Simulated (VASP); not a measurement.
Input:

```xyz
3
Lattice="0.0000 2.3118 2.3118 2.3118 0.0000 2.3118 2.3118 2.3118 0.0000" Properties=species:S:1:pos:R:3 pbc="T T T"
Li     1.2559     1.1559     1.1559
Li     3.4677     3.4677     3.4677
O      2.3118     2.3118     0.0000
```

The numbers are results of PBE GGA, VASP's PBE PAW potentials (set 64) (plane waves; VASP), not measurements. Numerical set-up: 600 eV cut-off, 10×10×10 Γ-centred mesh, Gaussian smearing of 0.050 eV, potentials Li_sv O.

Question: Estimate the energy per atom (σ→0), largest force, band gap (on the k-mesh) with the smallest direct gap where there is one.

Answer: 
```yaml
band gap (on the k-mesh): 4.88 eV
smallest direct gap (on the k-mesh): 5.16 eV
energy per atom (σ→0): -4.775 eV/atom
largest_force: 0.483 eV/Å
```

The absolute energy has meaning only against runs of the same code, potentials and settings.

The compound is Li2O in the antifluorite structure. This cell was strained or had an atom moved on purpose.
